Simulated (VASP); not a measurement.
# Si (a cell with a defect) in VASP: a series of runs

Runs on Si (a cell with a defect). Level: PBE. Tasks: single point.

Everything below comes from runs of VASP 6.6.1. Logs are shortened: lines on timing, memory, paths and dates and some standing lists are left out, and cuts for length are marked.

**1. The structure**

The cell holds a defect, 17 atoms: a = 7.679 Å, b = 7.679 Å, c = 7.679 Å, α = 60.00°, β = 60.00°, γ = 60.00°.

The cell was built by a generator and needn't be a form met in nature.

**2. Single point, PBE**

Input file INCAR:

```
SYSTEM = Si
PREC = Accurate ; ENCUT = 520
EDIFF = 1E-6 ; ISMEAR = 0
SIGMA = 0.05 ; LREAL = Auto
LASPH = .True. ; NELM = 60
ALGO = Normal ; ISIF = 2
LWAVE = .False. ; LCHARG = .False.
GGA = PE ; NBANDS = 48
```

Input file KPOINTS:

```
Automatic mesh
0
Gamma
  2 2 2
  0 0 0
```

Input file POSCAR:

```
Si
1.0
    0.0000000000      5.4300000000      5.4300000000
    5.4300000000      0.0000000000      5.4300000000
    5.4300000000      5.4300000000      0.0000000000
Si
17
Direct
    0.0014019337     -0.0064831492      0.0025157459
    0.1274534991      0.1220669429      0.1280488950
   -0.0016297422      0.0004453959      0.5005334254
    0.1274068140      0.1221639042      0.6223381215
    0.0016860958      0.5021516575      0.0021334254
    0.1246021179      0.6248929098      0.1250947514
    0.0016119705      0.5023215470      0.4937162063
    0.1275729282      0.6280427256      0.6220983425
    0.4996759669      0.0004153775     -0.0012256906
    0.6212169429      0.1216616943      0.1285178637
    0.4996382136      0.0005711786      0.5009825967
    0.6245987109      0.1250342541      0.6251475138
    0.4931992634      0.5018817680      0.0023011050
    0.6215316759      0.6279885820      0.1281123389
    0.4997807551      0.4986980663      0.5006065378
    0.6214250460      0.6281552486      0.6220548803
    0.8743577348      0.3749612339      0.8751805709
```

Potentials or basis: VASP PAW PBE potentials, release 64 (Si).

The run is started by

```console
cat potpaw_PBE.64/Si/POTCAR > POTCAR
mpirun -np 1 vasp_std > vasp.out
```

OUTCAR:

```text
SYSTEM = Si
   PREC = Accurate
   ENCUT = 520
   EDIFF = 1E-6
   ISMEAR = 0
   LREAL = Auto
   LASPH = .True.
   NELM = 60
   ISIF = 2
   GGA = PE

 ion  position               nearest neighbor table
   1  0.001  0.994  0.003-   6 2.31   2 2.38   4 2.38  10 2.38  17 2.39
   2  0.127  0.122  0.128-   9 2.33   3 2.34   5 2.38   1 2.38  17 2.75
   3  0.998  0.000  0.501-   8 2.34   2 2.34   4 2.34  12 2.34
   4  0.127  0.122  0.622-  11 2.33   3 2.34   7 2.38   1 2.38  17 2.75
   5  0.002  0.502  0.002-   6 2.31   8 2.38   2 2.38  14 2.38  17 2.39
   6  0.125  0.625  0.125-  13 2.31   5 2.31   7 2.31   1 2.31
   7  0.002  0.502  0.494-   6 2.31   8 2.38   4 2.38  16 2.38  17 2.39
   8  0.128  0.628  0.622-  15 2.33   3 2.34   5 2.38   7 2.38  17 2.75
   9  0.500  0.000  0.999-   2 2.33  14 2.34  10 2.34  12 2.34
  10  0.621  0.122  0.129-  11 2.34   9 2.34   1 2.38  13 2.38  17 2.75
  11  0.500  0.001  0.501-   4 2.33  16 2.34  10 2.34  12 2.34
  12  0.625  0.125  0.625-  11 2.34   9 2.34  15 2.34   3 2.34
  13  0.493  0.502  0.002-   6 2.31  10 2.38  16 2.38  14 2.38  17 2.39
  14  0.622  0.628  0.128-   9 2.34  15 2.34   5 2.38  13 2.38  17 2.75
  15  0.500  0.499  0.501-   8 2.33  14 2.34  16 2.34  12 2.34
  16  0.621  0.628  0.622-  11 2.34  15 2.34   7 2.38  13 2.38  17 2.75
  17  0.874  0.375  0.875-  13 2.39   1 2.39   7 2.39   5 2.39   4 2.75  14 2.75   2 2.75  16 2.75
                             8 2.75  10 2.75

  LATTYP: Found a face centered cubic cell.
 ALAT       =    10.8600000000

  Lattice vectors:

 A1 = (   0.0000000000,   5.4300000000,   5.4300000000)
 A2 = (   5.4300000000,   0.0000000000,   5.4300000000)
 A3 = (   5.4300000000,   5.4300000000,   0.0000000000)

Analysis of symmetry for initial positions (statically):
=====================================================================
 Subroutine PRICEL returns:
 Original cell was already a primitive cell.

 Routine SETGRP: Setting up the symmetry group for a
 face centered cubic supercell.

 Subroutine GETGRP returns: Found  1 space group operations
 (whereof  1 operations were pure point group operations)
 out of a pool of 48 trial point group operations.

The static configuration has the point symmetry C_1 .

Analysis of symmetry for dynamics (positions and initial velocities):
=====================================================================
 Subroutine PRICEL returns:
 Original cell was already a primitive cell.

 Routine SETGRP: Setting up the symmetry group for a
 face centered cubic supercell.

 Subroutine GETGRP returns: Found  1 space group operations
 (whereof  1 operations were pure point group operations)
 out of a pool of 48 trial point group operations.

The dynamic configuration has the point symmetry C_1 .

[... 122 lines left out ...]
   NELECT =      68.0000    total number of electrons
   NUPDOWN=      -1.0000    fix difference up-down
   EMIN   =  10.00;   EMAX   =-10.00  energy-range for DOS
   EFERMI =   0.00;   METHOD = LEGACY
   ISMEAR =     0;   SIGMA  =   0.05  broadening in eV -4-tet -1-fermi 0-gaus
   EFERMI_NEDOS =   21; number of points for ismear=-14 and -15
   IALGO  =     38    algorithm
   IMIX   =      4    mixing-type and parameters
     AMIX     =   0.40;   BMIX     =  1.00
     AMIX_MAG =   1.60;   BMIX_MAG =  1.00
  volume/ion in A,a.u.               =      18.84       127.11
  Fermi-wavevector in a.u.,A,eV,Ry     =   0.976715  1.845724 12.979587  0.953973
  Thomas-Fermi vector in A             =   2.107356
   LORBIT       =      0    0 simple, 1 ext, 2 COOP (PROOUT), +10 PAW based schemes
   GGA     = PE    functional components
   LHFCALC =     F    Hartree Fock is set to
   AEXX    =    0.0000 exact exchange contribution
   IVDW    =     0    specifies the selected vdW correction
   LEPSILON=     F    determine dielectric tensor
   LRPA    =     F    only Hartree local field effects (RPA)
 non-spin polarized calculation
 Gauss-broadening in eV      SIGMA  =   0.05
  energy-cutoff  :      520.00
  volume of cell :      320.21
 maximum number of plane-waves:      8646
 NGX is ok and might be reduce to    60
   NGX = 29   NGY = 29   NGZ = 29

 number of electron      68.0000001 magnetization

 Free energy of the ion-electron system (eV)
  ---------------------------------------------------
  ext. energy  EPLUGINS =         0.00000000
  ---------------------------------------------------
  free energy    TOTEN  =       -87.99598651 eV

  energy without entropy =      -87.98603680  energy(sigma->0) =      -87.99101166

 E-fermi :   6.9102     XC(G=0):  -9.6743

 val. band max:        6.6767748641   @ k =   0.0000   0.0000   0.0000
 cond. band min:       6.9253350409   @ k =   0.5000   0.5000   0.0000
 fundamental gap:      0.2485601768
 Fermi energy:         6.9102335083

 k-point     1 :       0.0000    0.0000    0.0000
  band No.  band energies     occupation
      1      -6.3191      2.00000
      2      -3.7739      2.00000
      3      -3.6291      2.00000
      4      -3.6281      2.00000
      5      -3.6274      2.00000
      6      -2.8068      2.00000
[... 381 lines left out ...]
     45      10.1238      0.00000
     46      10.1245      0.00000
 [bands above 46 left out]

------------------------ aborting loop because EDIFF is reached ----------------------------------------

  FORCE on cell =-STRESS in cart. coord.  units (eV):
  Direction    XX          YY          ZZ          XY          YZ          ZX
  --------------------------------------------------------------------------------------
  -------------------------------------------------------------------------------------
  Total       10.7012847     10.6900458     10.6772476     -0.0356048      0.0170556     -0.0258349
  in kB       53.5447652     53.4885302     53.4244934     -0.1781515      0.0853389     -0.1292669
  external PRESSURE =      53.4859296 kB  Pullay stress =       0.0000000 kB

 VOLUME and BASIS-vectors are now :
 -----------------------------------------------------------------------------
  energy-cutoff  :      520.00
  volume of cell :      320.21
      direct lattice vectors                 reciprocal lattice vectors
     0.000000000  5.430000000  5.430000000    -0.092081031  0.092081031  0.092081031
     5.430000000  0.000000000  5.430000000     0.092081031 -0.092081031  0.092081031
     5.430000000  5.430000000  0.000000000     0.092081031  0.092081031 -0.092081031

 POSITION                                       TOTAL-FORCE (eV/Angst)
 -----------------------------------------------------------------------------------
      5.40846      0.02127      5.40241        -0.003240      0.002106     -0.003733
      1.35813      1.38738      1.35490         0.006461     -0.004847     -0.011055
      2.72031      8.13905      5.42357         0.010145     -0.005816     -0.001620
      4.04265      4.07111      1.35517         0.002733     -0.010103     -0.012160
      2.73827      0.02074      2.73584         0.007076      0.003919      0.001978
      4.07243      1.35585      4.06976         0.001410      0.000888      0.002487
[... 9 lines left out ...]
      6.78864      6.75210      6.78522        -0.000929      0.006107     -0.008406
      6.78827      9.49999      6.78380        -0.003952      0.003822      0.003668
 -----------------------------------------------------------------------------------
    total drift:                               -0.003108      0.006881      0.009962

  FREE ENERGIE OF THE ION-ELECTRON SYSTEM (eV)
  ---------------------------------------------------
  free  energy   TOTEN  =       -87.9959865136 eV

  energy  without entropy=      -87.9860368012  energy(sigma->0) =      -87.99101166
```

Run time: 2.2 min. Hardware: 1 thread of Intel Xeon Platinum 8488C (Sapphire Rapids), shared host; peak memory 0.46 GiB.

What came out:

```yaml
Free_energy: -87.9960 eV
Pressure: 5.3 GPa
Largest_force: 0.019 eV/Å
Band_gap_on_the_k_mesh: none (metal or under the smearing width)
```

Forces on the atoms (eV/Å):
```
Si  -0.003  0.002 -0.004
Si   0.006 -0.005 -0.011
Si   0.010 -0.006 -0.002
Si   0.003 -0.010 -0.012
Si   0.007  0.004  0.002
Si   0.001  0.001  0.002
Si  -0.004 -0.005  0.001
Si   0.005 -0.008 -0.008
Si  -0.004  0.012  0.013
Si   0.001 -0.005  0.010
Si  -0.011  0.003  0.009
Si  -0.001  0.003  0.004
Si   0.007 -0.006 -0.006
Si  -0.005 -0.002 -0.007
Si  -0.007  0.012  0.012
Si  -0.001  0.006 -0.008
Si  -0.004  0.004  0.004
```

Levels at points of the mesh, in eV from the Fermi level:
| k point | band 30 | band 31 | band 32 | band 33 | band 34 | band 35 | band 36 | band 37 | band 38 | band 39 |
| --- | --- | --- | --- | --- | --- | --- | --- | --- | --- | --- |
| (0.00, 0.00, 0.00) | -1.75 | -0.82 | -0.82 | -0.82 | -0.24 | -0.24 | -0.23 | 0.08 | 0.09 | 0.41 |
| (0.50, 0.00, 0.00) | -1.58 | -1.58 | -1.43 | -1.43 | -0.34 | 0.54 | 0.54 | 0.90 | 0.90 | 1.29 |
| (0.00, 0.50, 0.00) | -1.58 | -1.58 | -1.43 | -1.43 | -0.34 | 0.54 | 0.54 | 0.90 | 0.90 | 1.29 |
| (0.00, 0.00, 0.50) | -1.58 | -1.58 | -1.43 | -1.43 | -0.34 | 0.54 | 0.54 | 0.90 | 0.90 | 1.29 |
| (0.50, 0.50, 0.50) | -1.58 | -1.58 | -1.43 | -1.43 | -0.34 | 0.54 | 0.54 | 0.90 | 0.90 | 1.29 |
| (0.50, 0.50, 0.00) | -2.02 | -2.02 | -1.89 | -0.99 | 0.02 | 0.72 | 1.02 | 1.03 | 1.15 | 1.90 |
| (0.00, 0.50, 0.50) | -2.02 | -2.02 | -1.89 | -0.99 | 0.02 | 0.72 | 1.02 | 1.03 | 1.15 | 1.90 |
| (0.50, 0.00, 0.50) | -2.02 | -2.02 | -1.89 | -0.99 | 0.02 | 0.72 | 1.02 | 1.03 | 1.15 | 1.90 |

Caveat: the k mesh is coarse (spacing up to 0.50 Å⁻¹), so the values aren't converged.

**3. Single point, PBE**

Input file INCAR:

```
PREC = Accurate
ENCUT = 520
EDIFF = 1E-6
ISMEAR = 0
SIGMA = 0.05
LREAL = Auto
LASPH = True
NELM = 80
ALGO = Normal
ISIF = 2
LWAVE = False
LCHARG = False
GGA = PE
NBANDS = 48
```

Input file KPOINTS:

```
regular mesh
0
Gamma
  2 2 2
```

Input file POSCAR:

```
Si
1.0
    0.0000000000      5.4300000000      5.4300000000
    5.4300000000      0.0000000000      5.4300000000
    5.4300000000      5.4300000000      0.0000000000
Si
17
Direct
   -0.0154928177      0.0451668508     -0.0149151013
    0.1272604972      0.1298558932      0.1278848066
    0.0092093002     -0.0084396869      0.4995439227
    0.1272585635      0.1298629834      0.6148497238
    0.0070844383      0.5052980663      0.0076201657
    0.1096514733      0.6696286372      0.1102936464
    0.0070775322      0.5053053407      0.4798745856
    0.1419545120      0.6205876611      0.6186688766
    0.4989151934     -0.0084744936      0.0098444751
    0.6142567219      0.1297545120      0.1279198895
    0.4989186004     -0.0084703499      0.4995725599
    0.6345214549      0.0950402394      0.6351557090
    0.4792493554      0.5052143646      0.0077007366
    0.6180602210      0.6205808471      0.1426383057
    0.5095529466      0.4698873849      0.5102175875
    0.6180523941      0.6205827808      0.6185873849
    0.8499301105      0.4485061694      0.8507188766
```

Potentials or basis: VASP PAW PBE potentials, release 64 (Si).

The run is started by

```console
cat potpaw_PBE.64/Si/POTCAR > POTCAR
mpirun -np 1 vasp_std > vasp.out
```

Wall time 2.3 min (1 thread of Intel Xeon Platinum 8488C (Sapphire Rapids), shared host); peak memory 0.46 GiB.

It converged, with:

```yaml
Free_energy: -87.7918 eV
Pressure: 5.0 GPa
Largest_force: 0.533 eV/Å
Band_gap_on_the_k_mesh: none (metal or under the smearing width)
```

Forces in eV/Å, atoms in the order of the input:
```
Si  -0.127  0.128 -0.129
Si  -0.030  0.097 -0.029
Si   0.090 -0.090 -0.015
Si  -0.097  0.030 -0.029
Si   0.181 -0.043  0.181
Si  -0.029  0.029 -0.027
Si   0.042 -0.182  0.180
Si   0.050 -0.050 -0.071
Si  -0.013 -0.090  0.091
Si  -0.029  0.030 -0.095
Si   0.090  0.013  0.091
Si   0.052 -0.053  0.053
Si   0.183 -0.184  0.041
Si  -0.075 -0.050  0.048
Si  -0.031  0.030 -0.032
Si   0.051  0.076  0.049
Si  -0.309  0.309 -0.306
```

Stress tensor (GPa, compression positive):
```
 5.02  0.35 -0.36
 0.35  5.02  0.36
-0.36  0.36  5.02
```

Levels at points of the mesh, in eV from the Fermi level:
```
           k point  band 32  band 33  band 34  band 35  band 36  band 37
(0.00, 0.00, 0.00)    -0.72    -0.72    -0.44    -0.06    -0.06     0.16
(0.50, 0.00, 0.00)    -1.41    -1.15    -0.19     0.23     0.83     0.88
(0.00, 0.50, 0.00)    -1.33    -1.33    -0.28     0.46     0.46     1.14
(0.00, 0.00, 0.50)    -1.41    -1.15    -0.19     0.23     0.83     0.88
(0.50, 0.50, 0.50)    -1.41    -1.15    -0.19     0.23     0.83     0.88
(0.50, 0.50, 0.00)    -1.79    -0.85     0.01     0.54     1.20     1.28
(0.00, 0.50, 0.50)    -1.79    -0.85     0.01     0.54     1.20     1.28
(0.50, 0.00, 0.50)    -1.79    -0.85     0.01     0.54     1.20     1.28
```

Caveat: the k mesh is coarse (spacing up to 0.50 Å⁻¹), so the values aren't converged.
